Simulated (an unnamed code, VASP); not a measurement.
# PtW2 (W-Pt-W stack, (100) layers): VASP beside the unnamed code, part 2 of 2

One calculation is typed for both programs; each brings its own data sets. How far apart do they land? The cell is taken from a series of runs on this material, whose earlier steps may have relaxed, scaled, displaced or heated it; both programs get it as it stands.

VASP 6.6.1 and the unnamed code.

So far: Starting point; VASP: zone-centre phonons, PBE.

## Step 3: unnamed code: zone-centre phonons, PBE

Level of this step: the unnamed code beside VASP: Kohn-Sham DFT, plane waves, PBE (unnamed code).

The unnamed code runs on its PAW soft_1 files.

The same cell, functional, mesh and smearing now go to the unnamed code, which takes its cutoff from its data sets.

File input.yaml:

```yaml
crystal:
  lattice:
    - [2.6522827569, 0.0, 0.0]
    - [0.0, 2.6522827569, 0.0]
    - [0.0, 0.0, 31.6399998672]
  atoms:
    - { symbol: W, position: [0.0, 0.0, 0.1688782495] }
    - { symbol: Pt, position: [0.5, 0.5, 0.2357774978] }
    - { symbol: W, position: [0.0, 0.0, 0.3026767461] }
  periodic: [true, true, false]
kpoints:
  mp_grid: { grid: [16, 16, 1] }
hamiltonian:
  xc: pbe
  pseudopotentials: { kind: paw, paw: { folder: soft_1 } }
scf:
  occupations: { method: fermi_dirac, width: 0.1 }
output:
  eigenvalues: true
phonons:
  method: dfpt
  qpoints:
    - [0, 0, 0]
    - [0.0, 0.0625, 0.0]
    - [0.0, 0.1875, 0.0]
    - [0.0, 0.3125, 0.0]
    - [0.0, 0.4375, 0.0]
```

The run is started by

```sh
dft run input.yaml --threads 4 --pin off --max-ram 12288MiB --backend cpu --events-out ev --progress --plain --runs-dir out
```

Numbers of over 12 decimals in the logs are rounded to 6 here.

Output:

```text
Warning: crystal.symmetry: narrowed to the stabiliser of the run's FFT grids — unitary ops 16 → 8. A phonons.method: dfpt run fills in the rows of the dynamical matrix that it does not solve by its symmetry operations, which is exact only for operations that map its FFT grids onto themselves: filled in by any other, the frequencies could depend on the order in which like atoms are typed, or, by more than the grids' own error, on where the crystal sits among the grids' points. Excluded: 8 operations. The run can therefore solve more perturbations, solve them on more k-points, or both, and cost more. [rest of the remark cut]
Engine: dft, aarch64-unknown-linux-gnu
Pseudopotentials: kind: paw
Pseudopotential: W, paw, valence charge 14, recommended cutoff 420 eV (normal), soft_1/W.paw
Pseudopotential: Pt, paw, valence charge 18, recommended cutoff 420 eV (normal), soft_1/Pt.paw
Functional definition: PBE
  parameter kappa = 0.804
  parameter beta = 0.066725
  exchange = pbe_x(kappa = kappa, mu = beta*pi^2/3)
  correlation = pbe_c(beta = beta)
Crystal: 3 atoms, lattice volume = 222.575 Å³
Basis set: ecut = 420 eV, 4365 PW (Γ), exchange–correlation on 36×36×432 points (8 copies of the dense FFT grid, shifted against one another)
Bands: 28, of which v1, the nominal top of the filled ones, is band 23 counted from 1 (22 counted from 0)
Symmetry: 16 space group operations
k-points: 45 of 256 (irreducible under 8 space group operations)
Non-local potential: W, projectors of the file, l = 0: 3, l = 1: 2, l = 2: 2, l = 3: 1
Non-local potential: Pt, projectors of the file, l = 0: 3, l = 1: 2, l = 2: 2, l = 3: 1
PAW form: soft (Blöchl's): semilocal exchange-correlation on the pseudo side does not see the compensation charge
PAW one-centre angular grid: W, 590 points (default); XC on 64 Gauss nodes
PAW one-centre angular grid: Pt, 590 points (default); XC on 64 Gauss nodes
Initial density: superposition of atomic densities (neutral atoms: chi_scale 0, normalization atom)
Initial wavefunctions: pseudopotential atomic-orbital guess
Functional: x = pbe(κ = 0.804, μ = 0.219515), c = pbe(β = 0.066725)
SCF iter   1: F=—  HF=-33295.317941 eV  |F-HF|=—  |Δ(HF+E_count)|=         —  Δρ=5.61e-2  dr2=1.31e1  ethr=3.10e-3  ⟨swp⟩=13.5  Hψ=9809  notcnv=0
preconditioner: auto → LDOS  [metal: Δε(μ)=0.021 eV  Ē_g=5.145 eV  σ=0.100 eV  W_gap=0.05  n_scr=20 (ndim 8)  ℏωp=11.7 eV  f_vac=0.720  D(μ)=2.67/eV (n_scr^D=14)  β→1.0]
SCF iter   2: F=—  HF=-33294.223572 eV  |F-HF|=—  |Δ(HF+E_count)|=    1.09e0  Δρ=3.77e-2  dr2=3.93e0  ethr=3.10e-3  ⟨swp⟩=4.4  Hψ=4079  notcnv=0
SCF iter   3: F=—  HF=-33293.294710 eV  |F-HF|=—  |Δ(HF+E_count)|=   9.29e-1  Δρ=8.26e-3  dr2=1.84e-1  ethr=3.10e-3  ⟨swp⟩=3.8  Hψ=3789  notcnv=0
SCF iter   4: F=—  HF=-33293.251984 eV  |F-HF|=—  |Δ(HF+E_count)|=   4.27e-2  Δρ=1.16e-3  dr2=2.53e-3  ethr=3.99e-4  ⟨swp⟩=3.9  Hψ=3299  notcnv=0
SCF iter   5: F=—  HF=-33293.253379 eV  |F-HF|=—  |Δ(HF+E_count)|=   1.40e-3  Δρ=4.11e-4  dr2=4.60e-4  ethr=5.50e-6  ⟨swp⟩=4.0  Hψ=3268  notcnv=0
SCF iter   6: F=—  HF=-33293.253590 eV  |F-HF|=—  |Δ(HF+E_count)|=   2.11e-4  Δρ=1.17e-4  dr2=3.44e-5  ethr=1.00e-6  ⟨swp⟩=3.6  Hψ=2323  notcnv=0
SCF iter   7: F=—  HF=-33293.253617 eV  |F-HF|=—  |Δ(HF+E_count)|=   2.71e-5  Δρ=2.83e-5  dr2=2.28e-6  ethr=7.47e-8  ⟨swp⟩=3.8  Hψ=3136  notcnv=0
SCF iter   8: F=—  HF=-33293.253798 eV  |F-HF|=—  |Δ(HF+E_count)|=   1.81e-4  Δρ=4.49e-6  dr2=9.83e-8  ethr=4.97e-9  ⟨swp⟩=4.1  Hψ=3331  notcnv=0
SCF iter   9: F=—  HF=-33293.253798 eV  |F-HF|=—  |Δ(HF+E_count)|=   7.58e-8  Δρ=1.77e-6  dr2=1.33e-8  ethr=2.14e-10  ⟨swp⟩=4.4  Hψ=3544  notcnv=0
SCF iter  10: F=—  HF=-33293.253798 eV  |F-HF|=—  |Δ(HF+E_count)|=   1.20e-8  Δρ=6.46e-7  dr2=1.34e-9  ethr=2.88e-11  ⟨swp⟩=4.2  Hψ=3289  notcnv=0
SCF iter  11: F=—  HF=-33293.253798 eV  |F-HF|=—  |Δ(HF+E_count)|=  5.53e-10  Δρ=1.44e-7  dr2=5.81e-11  ethr=2.91e-12  ⟨swp⟩=4.1  Hψ=3142  notcnv=0
SCF iter  12: F=-33293.253798 eV  HF=-33293.253798 eV  |F-HF|=1.53e-10  |Δ(HF+E_count)|=   1.06e-9  Δρ=2.51e-8  dr2=3.07e-12  ethr=1.00e-12  ⟨swp⟩=14.7  Hψ=10503  notcnv=0
SCF 1 converged in 12 iterations: F = -33293.253798 eV  dr2 = 3.07e-12
  greatest PAW one-centre occupation: 1.000 electrons in one spin orbital (limit 2), on the Pt atom at site 1 (counted from 0), in its partial waves of l = 0
NSCF: frozen V_eff on 45 k-points
WARN: eigensolver did not converge (k=1): 1 band(s) unlocked after 2 eigensolves, warm-restarted (20 sweeps on the last) at ethr=2.14e-12 eV (storage-precision floor; scheduled 1.00e-12 eV) (lowest unlocked band 27, counted from 0; max residual 7.78e-6 eV among the unlocked bands, 7.78e-6 eV over every band; other slots of this pass that fall short are told together in one closing line; warning suppressed until the next SCF loop or pass starts)
WARN: eigensolver did not converge in 8 slots of this pass, the one above among them; of largest residual over every band (k=44): 1 band(s) unlocked (lowest unlocked band 27, counted from 0; max residual 1.95e-2 eV among the unlocked bands, 1.95e-2 eV over every band); of lowest unlocked band (k=1): band 27
NSCF: frozen V_eff on 81 k-points
DFPT response loops at q = (0, 0, 0) (fractional): preconditioner auto → none (partly filled bands, converged f_vac=0.720); β = 0.50; Broyden in place of MSR1
NSCF: frozen V_eff on 288 k-points
DFPT response loops at q = (0, 0.0625, 0) (fractional): mixed as the last ones told, above
NSCF: frozen V_eff on 288 k-points
DFPT response loops at q = (0, 0.1875, 0) (fractional): mixed as the last ones told, above
NSCF: frozen V_eff on 288 k-points
DFPT response loops at q = (0, 0.3125, 0) (fractional): mixed as the last ones told, above
NSCF: frozen V_eff on 288 k-points
DFPT response loops at q = (0, 0.4375, 0) (fractional): mixed as the last ones told, above
SCF converged after 12 iterations
Free energy (F): -33293.253798 eV
Harris-Foulkes:  -33293.253798 eV  (|F-HF|=1.53e-10)
Internal energy: -33293.139204 eV  (E = F + TS)
E sigma→0 (E₀):  -33293.196501 eV
Entropy (-TS):   -0.114594 eV (-38.198 meV/atom)
Fermi energy:    -5.252002 eV
--- Per-component energies (eV) ---
  E_band       = -1598.242361
  E_kinetic    = 1436.517315
  E_local      = -164334.638401  (includes V_loc(G=0)·N_el)
  E_nonlocal   = 153.840226
  E_hartree    = 81259.328775
  E_xc         = -764.658337
  E_vxc        = -730.038726  (∫ρ·V_xc dr)
  E_paw        = -26639.464253  (= ΣΔE_a)
  E_vpaw       = -642.582152  (= ΣTr[D̂ρ^β])
  E_aug_tail   = 0.001402  (compensation charges beyond the density's cutoff)
  E_ewald      = 75595.934067
  E_smearing   = -0.114594  (= −TS)
  E_closure    = -0.000000  (closes the sum)
  Σ components = -33293.253798   (vs F -33293.253798, Δ=0.00e0)
--- Band table (eV; the first three rows and the last of 45) ---
  k-point 0: bands = [... 19 lower, -8.1729, -7.7110, -6.9422, -6.4153, -6.0141, -4.7598, -3.0511, -3.0511, ... 1 higher]
  k-point 1: bands = [... 19 lower, -8.1561, -7.7112, -6.7564, -6.5288, -6.0268, -4.9954, -3.0566, -2.9925, ... 1 higher]
  k-point 2: bands = [... 19 lower, -8.1089, -7.6645, -6.8304, -6.3609, -6.0327, -5.5547, -3.0358, -2.8424, ... 1 higher]
  k-point 44: bands = [... 19 lower, -6.3113, -4.9405, -4.9405, -4.7768, -4.1025, -2.8705, -0.5114, -0.5114, ... 1 higher]
--- Phonons (Γ-DFPT): 6 representative perturbations + reference (Σ response iterations 34) ---
  ASR residual: 1.095e-3 → 0.000e0 eV/Å²; symmetrization residual: 2.990e-5 eV/Å²
  The last average, over the group as it would stand without the narrowing to the FFT grids, took up to 8.225e-6 eV/Å² of the zone centre's force constants
  ASR residual per site (eV/Å²): 1.08e-3 2.18e-4 1.10e-3
  Γ frequencies (cm⁻¹): 0.00 0.00 0.00 65.67 65.67 86.64 86.64 122.79 149.12
  non-analytic LO–TO correction: not included (Born effective charges unavailable; polar crystals: no LO–TO splitting at Γ)
--- Phonons (arbitrary-q DFPT): 5 explicit q-points ---
  q = [0, 0, 0] (of the zone-centre solve; hermiticity 5.74e-6, symmetrization 1.92e-12, taken by the last average 7.89e-7): -0.00 0.00 0.00 65.67 65.67 86.64 86.64 122.79 149.12
  q = [0, 0.0625, 0] (9 solved perturbations on 144 of 256 k-point pairs; hermiticity 4.95e-6, symmetrization 2.47e-9, taken by the last average 9.57e-7): -8.03 7.92 41.44 63.10 77.14 86.78 92.55 123.20 149.14
  q = [0, 0.1875, 0] (9 solved perturbations on 144 of 256 k-point pairs; hermiticity 7.39e-6, symmetrization 3.79e-9, taken by the last average 7.10e-7): -24.52 38.98 40.14 85.60 97.61 116.81 120.57 141.19 145.94
  q = [0, 0.3125, 0] (9 solved perturbations on 144 of 256 k-point pairs; hermiticity 2.27e-6, symmetrization 1.96e-9, taken by the last average 8.61e-7): -54.40 -52.06 66.57 78.42 96.78 118.75 162.18 166.48 189.92
  q = [0, 0.4375, 0] (9 solved perturbations on 144 of 256 k-point pairs; hermiticity 3.48e-6, symmetrization 1.42e-9, taken by the last average 2.61e-7): -62.68 -58.21 70.01 78.40 86.98 114.36 158.45 160.17 219.57
  sum rule: each row above includes the acoustic sum rule's correction from the zone centre's row sums; it moved no ω² by more than (1.27 cm⁻¹)²
```

Wall time 17 min (4 threads of Arm Neoverse V1, shared host); peak memory 2.2 GiB.

## Step 4: Side by side

Known differences besides the potentials themselves: the unnamed code cuts the interaction across the vacuum, VASP repeats the sheet without a dipole correction; the data sets hold 46 valence electrons in the unnamed code (on its PAW soft_1 files) and 22 in VASP; the cutoff is 420 eV in the unnamed code and 600 eV in VASP. Total energies have different zeros and are not compared.

Compared:

```csv
quantity,unnamed code,VASP,difference
optical mode 1 to 2 (cm⁻¹),65.7,65.1,+0.93 %
optical mode 3 to 4 (cm⁻¹),86.6,85.1,+1.78 %
optical mode 5 (cm⁻¹),122.8,121.9,+0.75 %
optical mode 6 (cm⁻¹),149.1,147.1,+1.37 %
```

Modes are paired by rising frequency, not by their patterns, so a pair may set unlike modes beside each other; they are those without the splitting of longitudinal modes. Where the cell holds vacuum, a pressure given here is an average over it and none of the material.

## Step 5: Outcome

```yaml
r_m_s_difference_of_the_optical_zone_centre_modes_each_program_s_sorted_by_frequency_zone_centre_phonons_pbe: 1.3 cm⁻¹
difference_in_optical_mode_3_to_4_zone_centre_phonons_pbe: +1.8 %
```

What this shows: The r.m.s. difference of the optical zone-centre modes, each program's sorted by frequency is 1.3 cm⁻¹ (zone-centre phonons, PBE). The data sets hold unlike numbers of valence electrons (46 in the unnamed code and 22 in VASP), so part of the differences may come from the potentials. Among the rows given in per cent, the largest difference of the zone-centre phonons, PBE pair is in optical mode 3 to 4, +1.8 %. Such differences can come from data sets, numerical settings and the points named under the comparisons, not from the functional's error against experiment.

[Lines on the potential files, build, host, timing and source positions are cut from VASP's logs without a mark.]

[Logs are printed without paths, hosts, clocks, repeated set-up lines and the standing remarks that a program may print on its own settings, such as how far it seeks lower states.]

[Hosts, paths, dates, database ids (printed as entryN), source tags and the programs' standing remarks are cut or masked in the printed files.]

[VASP runs that did not converge can be left out without a line of their own.]
